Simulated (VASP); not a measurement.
These are PBE GGA with D4 dispersion, VASP's PBE PAW potentials (set 64) (plane waves; VASP) values and carry that method's errors.

VASP input:

File POSCAR:
```
HgSe
1
    0.0000000000     3.1521667496     3.1521667496
    3.1521667496     0.0000000000     3.1521667496
    3.1521667496     3.1521667496     0.0000000000
Hg Se
1 1
Direct
  0.0000000000   0.0000000000   0.0000000000
  0.2500000000   0.2500000000   0.2500000000
```

KPOINTS:
```
K-points
0
G
 10 10 10
0 0 0
```

INCAR:
```
SYSTEM = HgSe
PREC = Accurate
ENCUT = 520
EDIFF = 1E-7
NELM = 100
ALGO = Normal
LREAL = .FALSE.
LASPH = .TRUE.
ISMEAR = 1
SIGMA = 0.1
GGA = PE
IVDW = 13
LMAXMIX = 6
LWAVE = .FALSE.
LCHARG = .FALSE.
ISIF = 2
```

POTCAR, in this order: Hg Se (PBE.64 set). Program: vasp_std.

The run wrote:

**OSZICAR**
```
       N       E                     dE             d eps       ncg     rms          rms(c)
DAV:   1     0.112402617804E+03    0.11240E+03   -0.84197E+03  1222   0.121E+03
DAV:   2     0.563743777640E+00   -0.11184E+03   -0.10606E+03  1357   0.277E+02
DAV:   3    -0.436357868391E+01   -0.49273E+01   -0.48962E+01  1482   0.594E+01
DAV:   4    -0.439198119778E+01   -0.28403E-01   -0.28399E-01  1282   0.457E+00
DAV:   5    -0.439215263228E+01   -0.17143E-03   -0.17143E-03  1472   0.340E-01    0.649E+00
DAV:   6    -0.409530265934E+01    0.29685E+00   -0.63123E-01  1772   0.117E+01    0.520E+00
DAV:   7    -0.408776895558E+01    0.75337E-02   -0.11604E-01  1312   0.277E+00    0.248E+00
DAV:   8    -0.408713235296E+01    0.63660E-03   -0.13154E-02  1287   0.162E+00    0.189E-01
DAV:   9    -0.408698737320E+01    0.14498E-03   -0.20044E-03  1422   0.678E-01    0.667E-02
DAV:  10    -0.408699445881E+01   -0.70856E-05   -0.19218E-04  1282   0.194E-01    0.335E-02
DAV:  11    -0.408701225352E+01   -0.17795E-04   -0.54266E-05  1302   0.838E-02    0.124E-02
DAV:  12    -0.408700985435E+01    0.23992E-05   -0.11327E-05  1332   0.485E-02    0.522E-03
DAV:  13    -0.408701014182E+01   -0.28747E-06   -0.17201E-06  1272   0.891E-03    0.291E-03
DAV:  14    -0.408701006156E+01    0.80262E-07   -0.11620E-07  1055   0.351E-03
   1 F= -.47042079E+01 E0= -.47042698E+01  d E =0.185774E-03
```

OUTCAR:
```
------------------------ aborting loop because EDIFF is reached ----------------------------------------
  Edisp (eV):   -0.61720
  FORCE on cell =-STRESS in cart. coord.  units (eV):
  Direction    XX          YY          ZZ          XY          YZ          ZX
  --------------------------------------------------------------------------------------
  Total      -0.96156    -0.96156    -0.96156     0.00000    -0.00000     0.00000
  in kB     -24.59405   -24.59405   -24.59405     0.00000    -0.00000     0.00000
  external pressure =      -24.59 kB  Pullay stress =        0.00 kB
  volume of cell :       62.64
      direct lattice vectors                 reciprocal lattice vectors
     0.000000000  3.152166750  3.152166750    -0.158621050  0.158621050  0.158621050
     3.152166750  0.000000000  3.152166750     0.158621050 -0.158621050  0.158621050
     3.152166750  3.152166750  0.000000000     0.158621050  0.158621050 -0.158621050
  FREE ENERGIE OF THE ION-ELECTRON SYSTEM (eV)
  ---------------------------------------------------
  free  energy   TOTEN  =        -4.7042079067 eV

  energy  without entropy=       -4.7043936805  energy(sigma->0) =       -4.70426983
```
(Selected blocks of OUTCAR.)

The compound is HgSe in the zinc blende structure. This cell is one point of a volume scan, at 1.06 of the reference volume.
